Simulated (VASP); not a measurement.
Here is the system:

```xyz
2
Lattice="4.1658 -2.2750 0.0000 4.1658 2.2750 0.0000 2.9234 0.0000 3.7394" Properties=species:S:1:pos:R:3 pbc="T T T"
Bi     2.7537     0.0500     0.8750
Bi     8.6214     0.0000     2.8644
```

Method: PBE GGA, VASP's PBE PAW potentials (set 64) (plane waves; VASP 6.6.1). Run with 400 eV cut-off, 8×8×8 Γ-centred mesh, first-order Methfessel-Paxton smearing of 0.10 eV, potentials Bi_d.

**Question.** The ions are relaxed. Predict the relaxed structure.

**Answer.** 
```xyz
2
Lattice="4.1658 -2.2750 0.0000 4.1658 2.2750 0.0000 2.9234 0.0000 3.7394" Properties=species:S:1:pos:R:3 pbc="T T T"
Bi     2.7088     0.0250     0.8791
Bi     8.6663     0.0250     2.8604
```
Space group R-3m (166), at a tolerance of 0.03 Å.

**Question.** How much energy does the relaxation gain?

**Answer.** The energy (σ→0) changes by -7.3 meV/atom, in 10 ionic steps.

The compound is Bi in the a7 structure. In the starting cell atoms are displaced from their ideal sites. This run relaxes the ions in a fixed cell. Symmetry was kept, so distortions that lower it aren't found.
